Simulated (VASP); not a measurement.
Consider the following.

```xyz
2
Lattice="0.0000 3.3041 3.3041 3.3041 0.0000 3.3041 3.3041 3.3041 0.0000" Properties=species:S:1:pos:R:3 pbc="T T T"
Cd     0.0000     0.0000     0.0000
Te     1.6520     1.6520     1.6520
```

All values below come from PBE GGA, VASP's PBE PAW potentials (set 64) (plane waves; VASP). Run with 480 eV cut-off, 6×6×6 Γ-centred mesh, Gaussian smearing of 0.050 eV, potentials Cd Te.

Each relaxation starts from this cell, which is not at zero pressure but already compressed, at 0.26 GPa; the changes below are counted from there. Other phases were not tried.

### Question
The cell is relaxed at 1 GPa. What happens?

### Answer
The volume per atom goes from 36.07 to 35.38 Å³ (-1.9 %), and the cell becomes a = 6.5660 Å, b = 6.5660 Å, c = 6.5660 Å, α = 90.00°, β = 90.00°, γ = 90.00°, space group F-43m. The gap on the mesh goes from 0.59 to 0.65 eV.

### Question
The cell is relaxed at 2 GPa. What happens?

### Answer
The volume per atom goes from 36.07 to 34.56 Å³ (-4.2 %), and the cell becomes a = b = c = 6.5145 Å, α = β = γ = 90.00°, space group F-43m. The gap on the mesh goes from 0.59 to 0.72 eV.

Failed runs are left out, and for metals the shear rows, which the mesh's noise covers.

The compound is CdTe in the zinc blende structure.
